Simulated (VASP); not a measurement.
A 63-atom supercell of SiC (zinc blende) holds Cr on the Si site with a neighbouring C vacancy in charge state +1. It is relaxed twice, with the total moment held at 1 and at 3 μB. Level of theory: PBE GGA, VASP's PBE PAW potentials (set 64) (plane waves; VASP). Settings: PREC = Normal, LREAL = Auto, ISYM = 0, NELECT = 259.0, EDIFF = 1E-5, 400 eV cut-off, 1×1×1 Γ-centred mesh, Gaussian smearing of 0.050 eV, potentials Si C Cr_pv.

The cell is charged, with a uniform compensating background. The supercell is sampled at Γ alone, which is coarse: total energies, pressure and levels can be off, energies of defects by several tenths of an eV.

Q: Which spin state lies lower, and by how much?

A: The state with 3 μB lies lower, by 0.53 eV.

The cell is a supercell with a defect, built from SiC (zinc blende).
